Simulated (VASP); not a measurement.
Output of a VASP run:

File OSZICAR:
```
       N       E                     dE             d eps       ncg     rms          rms(c)
DAV:   1     0.378620478532E+03    0.37862E+03   -0.20116E+04   504   0.130E+03
DAV:   2    -0.292715854277E+02   -0.40789E+03   -0.39952E+03   672   0.355E+02
DAV:   3    -0.637487034061E+02   -0.34477E+02   -0.34393E+02   728   0.979E+01
DAV:   4    -0.653749914507E+02   -0.16263E+01   -0.16236E+01   832   0.201E+01
DAV:   5    -0.654430765337E+02   -0.68085E-01   -0.68061E-01   752   0.297E+00    0.632E+00
DAV:   6    -0.588143193130E+02    0.66288E+01   -0.44056E+00   760   0.154E+01    0.625E+00
DAV:   7    -0.529721567973E+02    0.58422E+01   -0.14654E+00   560   0.778E+00    0.249E+00
DAV:   8    -0.531547020153E+02   -0.18255E+00   -0.87851E-01   584   0.468E+00    0.669E-01
DAV:   9    -0.539672166291E+02   -0.81251E+00   -0.62487E-01   516   0.629E+00    0.123E+00
DAV:  10    -0.537818587524E+02    0.18536E+00   -0.54772E-02   696   0.213E+00    0.134E+00
DAV:  11    -0.542628116504E+02   -0.48095E+00   -0.17029E-01   548   0.393E+00    0.113E+00
DAV:  12    -0.544932420716E+02   -0.23043E+00   -0.93941E-02   552   0.255E+00    0.442E-01
DAV:  13    -0.545207839175E+02   -0.27542E-01   -0.58378E-02   544   0.197E+00    0.242E-01
DAV:  14    -0.545301974192E+02   -0.94135E-02   -0.27390E-03   808   0.390E-01    0.213E-01
DAV:  15    -0.545013824369E+02    0.28815E-01   -0.62951E-03   628   0.600E-01    0.175E-01
DAV:  16    -0.545361661907E+02   -0.34784E-01   -0.71988E-03   560   0.684E-01    0.826E-02
DAV:  17    -0.545375423587E+02   -0.13762E-02   -0.58259E-04   564   0.212E-01    0.904E-02
DAV:  18    -0.545377882388E+02   -0.24588E-03   -0.12762E-04   576   0.104E-01    0.551E-02
DAV:  19    -0.545382744785E+02   -0.48624E-03   -0.44915E-04   564   0.133E-01    0.210E-02
DAV:  20    -0.545381966965E+02    0.77782E-04   -0.23554E-04   560   0.144E-01    0.155E-02
DAV:  21    -0.545385135662E+02   -0.31687E-03   -0.20530E-04   556   0.117E-01    0.249E-03
DAV:  22    -0.545385172346E+02   -0.36684E-05   -0.14016E-05   504   0.355E-02    0.635E-03
DAV:  23    -0.545385242983E+02   -0.70637E-05   -0.40090E-06   500   0.201E-02    0.276E-03
DAV:  24    -0.545385251924E+02   -0.89407E-06   -0.16323E-06   392   0.119E-02
   1 F= -.54538525E+02 E0= -.54538525E+02  d E =-.545385E+02
```

File OUTCAR:
```
------------------------ aborting loop because EDIFF is reached ----------------------------------------
  FORCE on cell =-STRESS in cart. coord.  units (eV):
  Direction    XX          YY          ZZ          XY          YZ          ZX
  --------------------------------------------------------------------------------------
  Total        0.0111215      0.0111215     -0.0913918      0.0000000      0.0000000      0.0000000
  in kB        0.1040523      0.1040523     -0.8550563      0.0000000      0.0000000      0.0000000
  external PRESSURE =      -0.2156506 kB  Pullay stress =       0.0000000 kB
  volume of cell :      171.25
      direct lattice vectors                 reciprocal lattice vectors
     6.400597746  0.000000000  0.000000000     0.156235408  0.000000000  0.000000000
     0.000000000  6.400597746  0.000000000     0.000000000  0.156235408  0.000000000
     0.000000000  0.000000000  4.180055782     0.000000000  0.000000000  0.239231257
 POSITION                                       TOTAL-FORCE (eV/Angst)
 -----------------------------------------------------------------------------------
      3.20030      3.20030      2.09003         0.000000      0.000000      0.000000
      0.00000      0.00000      0.00000         0.000000      0.000000      0.000000
      4.46066      4.46066      0.00000         0.001625      0.001625      0.000000
      1.93993      1.93993      0.00000        -0.001625     -0.001625     -0.000000
      5.14023      1.26036      2.09003        -0.001625      0.001625      0.000000
      1.26036      5.14023      2.09003         0.001625     -0.001625      0.000000
 -----------------------------------------------------------------------------------
    total drift:                                0.000000      0.000000     -0.000000
  FREE ENERGIE OF THE ION-ELECTRON SYSTEM (eV)
  ---------------------------------------------------
  free  energy   TOTEN  =       -54.5385251924 eV

  energy  without entropy=      -54.5385251924  energy(sigma->0) =      -54.53852519

 reached required accuracy - stopping structural energy minimisation
```
(Selected blocks of OUTCAR.)

### POSCAR
```
CaCl2
1
    6.4005977461    -0.0000000000     0.0000000000
   -0.0000000000     6.4005977461     0.0000000000
    0.0000000000     0.0000000000     4.1800557819
Ca Cl
2 4
Direct
  0.5000000000   0.5000000000   0.5000000000
  1.0000000000   0.0000000000   1.0000000000
  0.6969134848   0.6969134848   1.0000000000
  0.3030865152   0.3030865152   0.0000000000
  0.8030865152   0.1969134848   0.5000000000
  0.1969134848   0.8030865152   0.5000000000
```

Question: Reconstruct the remaining input files.

Answer: Several could match; the one computed here: the input of the run itself, r2SCAN meta-GGA, plane waves, VASP's PBE PAW potentials (set 64).

INCAR:
```
ALGO  =  Normal
EDIFF  =  1E-6
EDIFFG  =  -0.02
ENCUT  =  400
IBRION  =  2
ISIF  =  3
ISMEAR  =  0
LASPH  =  .True.
LCHARG  =  .False.
LMIXTAU  =  .True.
LREAL  =  .False.
LWAVE  =  .False.
METAGGA  =  R2SCAN
NELM  =  100
NSW  =  60
PREC  =  Accurate
SIGMA  =  0.05
SYSTEM  =  CaCl2
```

KPOINTS:
```
Regular mesh
0
gamma
 3 3 5
0 0 0
```

POTCAR, in this order: Ca_sv Cl (PBE.64 set). Program: vasp_std.

The structure comes from a computed database's CaCl2 entry (P4_2/mnm); how it stands against other phases isn't given here. It was relaxed first. The start is the result of an earlier pass.
